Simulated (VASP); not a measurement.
# SrSi2N3 in VASP: notebook

One slab, SrSi2N3, is run at these levels: PBE; tasks: single point.

Everything below comes from runs of VASP 6.6.1. Logs are shortened: lines on timing, memory, paths and dates and some standing lists are left out, and cuts for length are marked.

### 1 Starting point

The cell holds a slab with vacuum, 12 atoms: a = 5.124 Å, b = 5.900 Å, c = 14.946 Å, α = 90.00°, β = 90.00°, γ = 90.50°.

The cell was built by a generator and needn't be a form met in nature.

### 2 Single point, PBE

INCAR reads:

```
SYSTEM = SrSi2N3
PREC     = Accurate       ! precision mode
ENCUT    = 520            ! plane-wave cutoff, eV
EDIFF    = 1E-6           ! SCF threshold, eV
ISMEAR   = 1              ! smearing method
SIGMA    = 0.0653         ! smearing width, eV
LREAL    = .FALSE.        ! projectors in reciprocal space
LASPH    = .TRUE.         ! aspherical terms in the spheres
NELM     = 100            ! most SCF steps
ALGO     = Fast           ! electronic algorithm
ISIF     = 2              ! what is computed and relaxed
LWAVE    = .FALSE.        ! write WAVECAR
LCHARG   = .FALSE.        ! write CHGCAR
GGA      = PE             ! functional
NBANDS   = 45             ! bands
```

KPOINTS reads:

```
regular mesh
0
G
  3 3 1
  0 0 0
```

POSCAR reads:

```
SrSi2N3
1.0
   -5.1237790000      0.0000000000      0.0000000000
    0.0516750000      5.9000290000      0.0000000000
    0.0000000000      0.0000000000    -14.9461550000
Si N Sr
4 6 2
Direct
    0.0138485033      0.2964619326      0.7467035502
    0.4889395148      0.9734497915      0.7517527418
    0.0010267234      0.8273769502      0.8585965421
    0.5246099815      0.9398472448      0.9818740004
    0.3033231356      0.2501153808      0.7376799585
    0.7912876962      0.0291878226      0.7908640717
    0.3310682902      0.9117900946      0.8793345847
    0.8228611001      0.8661330309      0.9580690820
    0.4777525202      0.7451636255      0.6938903685
    0.9735583663      0.5423495376      0.8340866263
    0.9730734878      0.2950460074      0.9721179795
    0.4857280463      0.4395193651      0.8573543497
```

Potentials or basis: VASP PAW PBE potentials, release 64 (Si, N, Sr_sv).

The run is started by

```console
> cat potpaw_PBE.64/Si/POTCAR potpaw_PBE.64/N/POTCAR potpaw_PBE.64/Sr_sv/POTCAR > POTCAR
> mpirun -np 1 vasp_std > vasp.out
```

OUTCAR:

```text
SYSTEM = SrSi2N3
   PREC = Accurate
   ENCUT = 520
   EDIFF = 1E-6
   ISMEAR = 1
   LREAL = .FALSE.
   LASPH = .TRUE.
   NELM = 100
   ISIF = 2
   GGA = PE

 ion  position               nearest neighbor table
   1  0.014  0.296  0.747-   5 1.52  10 1.96   6 2.05  12 3.04   2 3.11  12 3.29  11 3.38
   2  0.489  0.973  0.752-   9 1.60   6 1.69   5 1.91   7 2.10   3 3.08   1 3.11  12 3.17  12 3.52

   3  0.001  0.827  0.859-  10 1.73   8 1.76   7 1.79   6 1.90   2 3.08   4 3.13  11 3.24  12 3.39
                            12 3.48  11 3.57
   4  0.525  0.940  0.982-   8 1.63   7 1.83  11 3.10   3 3.13  12 3.49  12 3.49  11 3.54
   5  0.303  0.250  0.738-   1 1.52   2 1.91  12 2.30
   6  0.791  0.029  0.791-   2 1.69   3 1.90   1 2.05  12 3.06  11 3.26
   7  0.331  0.912  0.879-   3 1.79   4 1.83   2 2.10  12 2.92  12 3.22  11 3.24
   8  0.823  0.866  0.958-   4 1.63   3 1.76  11 2.65  12 3.39
   9  0.478  0.745  0.694-   2 1.60  12 3.04
  10  0.974  0.542  0.834-   3 1.73   1 1.96  11 2.53  12 2.59  12 2.72
  11  0.973  0.295  0.972-  10 2.53   8 2.65   4 3.10  12 3.15   7 3.24   3 3.24  12 3.24   6 3.26
                             1 3.38   4 3.54   3 3.57
  12  0.486  0.440  0.857-   5 2.30  10 2.59  10 2.72   7 2.92   9 3.04   1 3.04   6 3.06  11 3.15
                             2 3.17   7 3.22  11 3.24   1 3.29   3 3.39   8 3.39   3 3.48   4 3.49

  LATTYP: Found a simple monoclinic cell.
 ALAT       =     5.1237790000
 B/A-ratio  =     2.9170178886
 C/A-ratio  =     1.1515436735
 COS(beta)  =    -0.0087580956

  Lattice vectors:

 A1 = (  -5.1237790000,   0.0000000000,   0.0000000000)
 A2 = (   0.0000000000,   0.0000000000,  14.9461550000)
 A3 = (   0.0516750000,   5.9000290000,   0.0000000000)

Analysis of symmetry for initial positions (statically):
=====================================================================
 Subroutine PRICEL returns:
 Original cell was already a primitive cell.

 Routine SETGRP: Setting up the symmetry group for a
 simple monoclinic supercell.

 Subroutine GETGRP returns: Found  1 space group operations
 (whereof  1 operations were pure point group operations)
 out of a pool of  4 trial point group operations.

The static configuration has the point symmetry C_1 .

Analysis of symmetry for dynamics (positions and initial velocities):
=====================================================================
 Subroutine PRICEL returns:
 Original cell was already a primitive cell.

 Routine SETGRP: Setting up the symmetry group for a
 simple monoclinic supercell.

 Subroutine GETGRP returns: Found  1 space group operations
 (whereof  1 operations were pure point group operations)
[... 118 lines left out ...]
   EFERMI_NEDOS =   21; number of points for ismear=-14 and -15
   IALGO  =     68    algorithm
   IMIX   =      4    mixing-type and parameters
     AMIX     =   0.40;   BMIX     =  1.00
     AMIX_MAG =   1.60;   BMIX_MAG =  1.00
  volume/ion in A,a.u.               =      37.65       254.09
  Fermi-wavevector in a.u.,A,eV,Ry     =   0.862180  1.629285 10.113959  0.743355
  Thomas-Fermi vector in A             =   1.979944
   LORBIT       =      0    0 simple, 1 ext, 2 COOP (PROOUT), +10 PAW based schemes
   GGA     = PE    functional components
   LHFCALC =     F    Hartree Fock is set to
   AEXX    =    0.0000 exact exchange contribution
   IVDW    =     0    specifies the selected vdW correction
   LEPSILON=     F    determine dielectric tensor
   LRPA    =     F    only Hartree local field effects (RPA)
 non-spin polarized calculation
 RMM-DIIS sequential band-by-band and
 Methfessel and Paxton  Order N= 1 SIGMA  =   0.07
  energy-cutoff  :      520.00
  volume of cell :      451.83
 maximum number of plane-waves:     12187
 NGX is ok and might be reduce to    40
   NGX = 19   NGY = 21   NGZ = 55

 number of electron      65.9999999 magnetization

 Free energy of the ion-electron system (eV)
  ---------------------------------------------------
  ext. energy  EPLUGINS =         0.00000000
  ---------------------------------------------------
  free energy    TOTEN  =       -75.41039641 eV

  energy without entropy =      -75.40370244  energy(sigma->0) =      -75.40816509

 E-fermi :  -0.6692     XC(G=0):  -4.8498

 val. band max:       -0.6738768303   @ k =  -0.3333   0.3333   0.0000
 cond. band min:      -0.5524816328   @ k =  -0.3333   0.3333   0.0000
 fundamental gap:      0.1213951974
 Fermi energy:        -0.6691865535

 k-point     1 :       0.0000    0.0000    0.0000
  band No.  band energies     occupation
      1     -37.4278      2.00000
      2     -35.7769      2.00000
      3     -19.7205      2.00000
      4     -19.6001      2.00000
      5     -19.4268      2.00000
      6     -18.4530      2.00000
[... 229 lines left out ...]
     44       3.8886      0.00000
     45       4.1884      0.00000

------------------------ aborting loop because EDIFF is reached ----------------------------------------

  FORCE on cell =-STRESS in cart. coord.  units (eV):
  Direction    XX          YY          ZZ          XY          YZ          ZX
  --------------------------------------------------------------------------------------
  -------------------------------------------------------------------------------------
  Total       12.4394194    -11.3769050     -1.8420862     -2.8232088     -3.6319095     -1.6476308
  in kB       44.1099610    -40.3423039     -6.5320050    -10.0110486    -12.8786870     -5.8424695
  external PRESSURE =      -0.9214493 kB  Pullay stress =       0.0000000 kB

 VOLUME and BASIS-vectors are now :
 -----------------------------------------------------------------------------
  energy-cutoff  :      520.00
  volume of cell :      451.83
      direct lattice vectors                 reciprocal lattice vectors
    -5.123779000  0.000000000  0.000000000    -0.195168449  0.001709369  0.000000000
     0.051675000  5.900029000  0.000000000     0.000000000  0.169490692  0.000000000
     0.000000000  0.000000000-14.946155000     0.000000000  0.000000000 -0.066906840

 POSITION                                       TOTAL-FORCE (eV/Angst)
 -----------------------------------------------------------------------------------
     -0.05564      1.74913    -11.16035         6.389803      1.346074     -2.364036
     -2.45492      5.74338    -11.23581         2.370982      1.668994     -0.760742
      0.03749      4.88155    -12.83272         0.967244      0.350693      0.069104
     -2.63942      5.54513    -14.67524         2.394878      0.209938      0.661623
     -1.54124      1.47569    -11.02548        -6.384422     -3.843376      0.778638
     -4.05288      0.17221    -11.82038        -4.337525      2.956554     -0.295934
     -1.64920      5.37959    -13.14267         0.932345      0.534767      0.279813
     -4.17140      5.11021    -14.31945        -1.915048     -0.496868     -0.071155
     -2.40939      4.39649    -10.37099         0.391903     -2.012370      0.606439
     -4.96027      3.19988    -12.46639        -0.125559     -2.207263      0.764848
     -4.97057      1.74078    -14.52943        -0.441435     -0.556306     -1.131763
     -2.46605      2.59318    -12.81415        -0.243166      2.049162      1.463164
 -----------------------------------------------------------------------------------
    total drift:                                0.000755     -0.000516      0.003339

  FREE ENERGIE OF THE ION-ELECTRON SYSTEM (eV)
  ---------------------------------------------------
  free  energy   TOTEN  =       -75.4103964088 eV

  energy  without entropy=      -75.4037024425  energy(sigma->0) =      -75.40816509
```

stdout:

```text
POSCAR found type information on POSCAR SiN Sr
 POSCAR found :  3 types and      12 ions
 scaLAPACK will be used
 LDA part: xc-table for (Slater+PW92), standard interpolation
 POSCAR, INCAR and KPOINTS ok, starting setup
 FFT: planning ... GRIDC
 FFT: planning ... GRID_SOFT
 FFT: planning ... GRID
 WAVECAR not read
 entering main loop
WARNING in EDDRMM: call to ZHEGV failed, returncode =   8  4     13
WARNING in EDDRMM: call to ZHEGV failed, returncode =   6  3     30
```

Wall time 5.2 min (1 thread of Intel Xeon Platinum 8488C (Sapphire Rapids), shared host); peak memory 0.53 GiB.

What came out:

* Free energy: -75.4104 eV
* Largest force: 7.493 eV/Å
* Band gap on the k mesh: none (metal or under the smearing width)

Forces on the atoms (eV/Å):
```
Si   6.390  1.346 -2.364
Si   2.371  1.669 -0.761
Si   0.967  0.351  0.069
Si   2.395  0.210  0.662
N   -6.384 -3.843  0.779
N   -4.338  2.957 -0.296
N    0.932  0.535  0.280
N   -1.915 -0.497 -0.071
N    0.392 -2.012  0.606
N   -0.126 -2.207  0.765
Sr  -0.441 -0.556 -1.132
Sr  -0.243  2.049  1.463
```

Caveat: the k mesh is coarse (spacing up to 0.41 Å⁻¹), so the values aren't converged.

(Continued in part 2 of 2.)
